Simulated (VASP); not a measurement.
Computed with SCAN meta-GGA, VASP's PBE PAW potentials (set 64) (plane waves; VASP).

A VASP calculation is set up with these files.

File KPOINTS:
```
Automatic mesh
0
Gamma
10 10 10
0 0 0
```

**INCAR**
```
SYSTEM = ScCo
PREC = Accurate; ENCUT = 400; LREAL = .FALSE.
LASPH = .TRUE.
EDIFF = 1E-6; NELM = 100; ALGO = Normal
LMAXMIX = 4; LMIXTAU = .TRUE.
ISMEAR = 1; SIGMA = 0.1
METAGGA = SCAN
MAGMOM = 3.0 0.0
ISPIN = 2
IBRION = 2; NSW = 60; ISIF = 3
EDIFFG = -0.01
LWAVE = .FALSE.; LCHARG = .FALSE.; LORBIT = 10
```

POSCAR:
```
ScCo
1
    3.1450000000     0.0000000000     0.0000000000
    0.0000000000     3.1450000000     0.0000000000
    0.0000000000     0.0000000000     3.1450000000
Co Sc
1 1
Direct
  0.0000000000   0.0000000000   0.0000000000
  0.5000000000   0.5000000000   0.5000000000
```

POTCAR, in this order: Co Sc_sv (PBE.64 set). Program: vasp_std.

The resulting files:

File OSZICAR:
```
       N       E                     dE             d eps       ncg     rms          rms(c)
DAV:   1     0.142442296180E+03    0.14244E+03   -0.83754E+03  3688   0.119E+03
DAV:   2    -0.318425929099E+02   -0.17428E+03   -0.17032E+03  3936   0.400E+02
DAV:   3    -0.372492961281E+02   -0.54067E+01   -0.53031E+01  5000   0.860E+01
DAV:   4    -0.373853143425E+02   -0.13602E+00   -0.13594E+00  4664   0.123E+01
DAV:   5    -0.373888238211E+02   -0.35095E-02   -0.35094E-02  5064   0.184E+00    0.179E+01
DAV:   6    -0.419241018056E+02   -0.45353E+01   -0.60148E+01  3592   0.117E+02    0.317E+01
DAV:   7    -0.324339958384E+02    0.94901E+01   -0.19841E+01  4200   0.559E+01    0.711E+00
DAV:   8    -0.322123400068E+02    0.22166E+00   -0.52236E+00  5840   0.234E+01    0.455E+00
DAV:   9    -0.321170319702E+02    0.95308E-01   -0.64400E-01  4952   0.939E+00    0.198E+00
DAV:  10    -0.321700800011E+02   -0.53048E-01   -0.15062E-01  4432   0.475E+00    0.962E-01
DAV:  11    -0.322017825841E+02   -0.31703E-01   -0.13831E-01  4376   0.295E+00    0.445E-01
DAV:  12    -0.322124805305E+02   -0.10698E-01   -0.82784E-02  4656   0.220E+00    0.261E-01
DAV:  13    -0.322176372294E+02   -0.51567E-02   -0.56697E-02  3616   0.192E+00    0.285E-01
DAV:  14    -0.322169652342E+02    0.67200E-03   -0.10877E-02  4184   0.871E-01    0.221E-01
DAV:  15    -0.322187483957E+02   -0.17832E-02   -0.49272E-03  3616   0.552E-01    0.152E-01
DAV:  16    -0.322175542629E+02    0.11941E-02   -0.13568E-03  4264   0.332E-01    0.540E-02
DAV:  17    -0.322169951895E+02    0.55907E-03   -0.16073E-03  3672   0.320E-01    0.146E-02
DAV:  18    -0.322171526668E+02   -0.15748E-03   -0.78899E-05  3968   0.853E-02    0.689E-03
DAV:  19    -0.322171572687E+02   -0.46018E-05   -0.12515E-05  3960   0.354E-02    0.531E-03
DAV:  20    -0.322171601617E+02   -0.28930E-05   -0.11457E-04  3600   0.832E-02    0.418E-03
DAV:  21    -0.322171833378E+02   -0.23176E-04   -0.57599E-06  3576   0.243E-02    0.126E-03
DAV:  22    -0.322171820875E+02    0.12502E-05   -0.60757E-07  2360   0.866E-03    0.915E-04
DAV:  23    -0.322171798313E+02    0.22562E-05   -0.24682E-07  1992   0.566E-03    0.727E-04
DAV:  24    -0.322171846458E+02   -0.48145E-05   -0.12301E-06  2808   0.840E-03    0.366E-04
DAV:  25    -0.322171853022E+02   -0.65644E-06   -0.16107E-07  1960   0.393E-03
   1 F= -.32217185E+02 E0= -.32217075E+02  d E =-.322172E+02  mag=     0.3855
       N       E                     dE             d eps       ncg     rms          rms(c)
DAV:   1    -0.322538648901E+02   -0.36680E-01   -0.71057E-01  3632   0.125E+01    0.174E+00
DAV:   2    -0.323174348289E+02   -0.63570E-01   -0.83569E-01  4144   0.115E+01    0.294E+00
DAV:   3    -0.322177168839E+02    0.99718E-01   -0.42125E-01  4976   0.820E+00    0.346E-01
DAV:   4    -0.322160842603E+02    0.16326E-02   -0.11578E-02  5344   0.116E+00    0.254E-01
DAV:   5    -0.322164759725E+02   -0.39171E-03   -0.26906E-03  3584   0.514E-01    0.117E-01
DAV:   6    -0.322167022527E+02   -0.22628E-03   -0.25411E-03  4312   0.415E-01    0.674E-02
DAV:   7    -0.322167457645E+02   -0.43512E-04   -0.34144E-03  3592   0.456E-01    0.242E-02
DAV:   8    -0.322165754208E+02    0.17034E-03   -0.83839E-04  3584   0.214E-01    0.209E-02
DAV:   9    -0.322165989574E+02   -0.23537E-04   -0.14890E-04  3600   0.109E-01    0.145E-02
DAV:  10    -0.322165576319E+02    0.41326E-04   -0.12261E-04  3584   0.108E-01    0.306E-03
DAV:  11    -0.322165471598E+02    0.10472E-04   -0.30535E-05  3584   0.570E-02    0.303E-03
DAV:  12    -0.322165468101E+02    0.34970E-06   -0.47631E-06  3728   0.242E-02
   2 F= -.32216547E+02 E0= -.32216461E+02  d E =0.638492E-03  mag=     0.3692
       N       E                     dE             d eps       ncg     rms          rms(c)
DAV:   1    -0.322174594335E+02   -0.91227E-03   -0.17632E-02  3656   0.198E+00    0.274E-01
DAV:   2    -0.322197539591E+02   -0.22945E-02   -0.22051E-02  4216   0.184E+00    0.497E-01
DAV:   3    -0.322167691412E+02    0.29848E-02   -0.11211E-02  5144   0.135E+00    0.558E-02
DAV:   4    -0.322169424630E+02   -0.17332E-03   -0.27259E-04  5360   0.177E-01    0.404E-02
DAV:   5    -0.322168037985E+02    0.13866E-03   -0.47274E-05  3600   0.718E-02    0.185E-02
DAV:   6    -0.322168047739E+02   -0.97544E-06   -0.29472E-05  4592   0.481E-02    0.911E-03
DAV:   7    -0.322167796972E+02    0.25077E-04   -0.37874E-05  3584   0.542E-02    0.336E-03
DAV:   8    -0.322167890750E+02   -0.93779E-05   -0.20297E-05  3632   0.345E-02    0.378E-03
DAV:   9    -0.322167877939E+02    0.12812E-05   -0.49387E-06  3616   0.176E-02    0.225E-03
DAV:  10    -0.322167949840E+02   -0.71901E-05   -0.39899E-06  3632   0.188E-02    0.741E-04
DAV:  11    -0.322167925261E+02    0.24579E-05   -0.11447E-06  2512   0.110E-02    0.559E-04
DAV:  12    -0.322167917872E+02    0.73888E-06   -0.90376E-08  1912   0.424E-03
   3 F= -.32216792E+02 E0= -.32216697E+02  d E =0.393515E-03  mag=     0.3713
```

### OUTCAR
```
------------------------ aborting loop because EDIFF is reached ----------------------------------------
  FORCE on cell =-STRESS in cart. coord.  units (eV):
  Direction    XX          YY          ZZ          XY          YZ          ZX
  --------------------------------------------------------------------------------------
  Total       -0.0047475     -0.0047475     -0.0047475      0.0000000      0.0000000     -0.0000000
  in kB       -0.2469692     -0.2469692     -0.2469692      0.0000000      0.0000000     -0.0000000
  external PRESSURE =      -0.2469692 kB  Pullay stress =       0.0000000 kB
  volume of cell :       30.80
      direct lattice vectors                 reciprocal lattice vectors
     3.134562534  0.000000000 -0.000000000     0.319023784 -0.000000000 -0.000000000
     0.000000000  3.134562534  0.000000000    -0.000000000  0.319023784 -0.000000000
     0.000000000  0.000000000  3.134562534     0.000000000 -0.000000000  0.319023784
 POSITION                                       TOTAL-FORCE (eV/Angst)
 -----------------------------------------------------------------------------------
      0.00000      0.00000      0.00000        -0.000000     -0.000000      0.000000
      1.56728      1.56728      1.56728         0.000000      0.000000      0.000000
 -----------------------------------------------------------------------------------
    total drift:                                0.000000      0.000000     -0.000000
  FREE ENERGIE OF THE ION-ELECTRON SYSTEM (eV)
  ---------------------------------------------------
  free  energy   TOTEN  =       -32.2167917872 eV

  energy  without entropy=      -32.2165062218  energy(sigma->0) =      -32.21669660

 total charge

# of ion       s       p       d       tot
------------------------------------------
    1        0.543   0.369   7.297   8.208
    2        2.264   6.188   1.099   9.550
--------------------------------------------------
tot          2.806   6.557   8.395  17.759

 magnetization (x)

# of ion       s       p       d       tot
------------------------------------------
    1        0.031  -0.092   1.172   1.111
    2       -0.029  -0.052  -0.369  -0.449
--------------------------------------------------
tot          0.002  -0.143   0.804   0.662

 reached required accuracy - stopping structural energy minimisation
```
(Selected blocks of OUTCAR.)

File CONTCAR:
```
ScCo
   1.00000000000000
     3.1345625336203611    0.0000000000000000   -0.0000000000000000
     0.0000000000000000    3.1345625336203611    0.0000000000000000
     0.0000000000000000    0.0000000000000000    3.1345625336203611
  Co              Sc
     1     1
Direct
     0.0000000000000000    0.0000000000000000    0.0000000000000000
     0.5000000000000000    0.5000000000000000    0.5000000000000000
```

OUTCAR:
```
 val. band max:        6.2493542495   @ k =   0.5000   0.3000   0.1000

 cond. band min:       6.2600665875   @ k =   0.4000   0.4000   0.1000


 Fermi energy:         6.2537965826

 spin component 1

 k-point     1 :       0.0000    0.0000    0.0000
  band No.  band energies     occupation
      1     -44.1274      1.00000
      2     -21.6224      1.00000
      3     -21.6224      1.00000
      4     -21.6224      1.00000
      5      -0.3826      1.00000
      6       2.9791      1.00000
      7       2.9808      1.00000
      8       5.0620      1.00000
      9       5.0620      1.00000
     10       5.0629      1.00000
     11       8.5760      0.00000
     12       8.5766      0.00000
     13      11.4946      0.00000
     14      11.4946      0.00000
     15      11.4946      0.00000
     16      15.5012      0.00000

 k-point     2 :       0.1000    0.0000    0.0000
  band No.  band energies     occupation
      1     -44.1237      1.00000
      2     -21.6566      1.00000
      3     -21.6197      1.00000
      4     -21.6197      1.00000
      5      -0.1913      1.00000
      6       3.0332      1.00000
      7       3.0493      1.00000
      8       5.0433      1.00000
      9       5.0443      1.00000
     10       5.0795      1.00000
     11       8.5310      0.00000
     12       8.5624      0.00000
     13      11.1457      0.00000
     14      11.1458      0.00000
     15      11.4728      0.00000
     16      14.7599      0.00000

 k-point     3 :       0.2000    0.0000    0.0000
  band No.  band energies     occupation
      1     -44.1146      1.00000
      2     -21.7454      1.00000
      3     -21.6127      1.00000
      4     -21.6127      1.00000
      5       0.3614      1.00000
      6       3.1788      1.00000
      7       3.2323      1.00000
      8       4.9952      1.00000
      9       4.9961      1.00000
     10       5.1259      1.00000
     11       8.3743      0.00000
...
```

The structure comes from a measured ScCo entry (Pm-3m) of the Crystallography Open Database, whose conditions weren't checked. This run relaxes it. Symmetry was kept, so distortions that lower it aren't found.
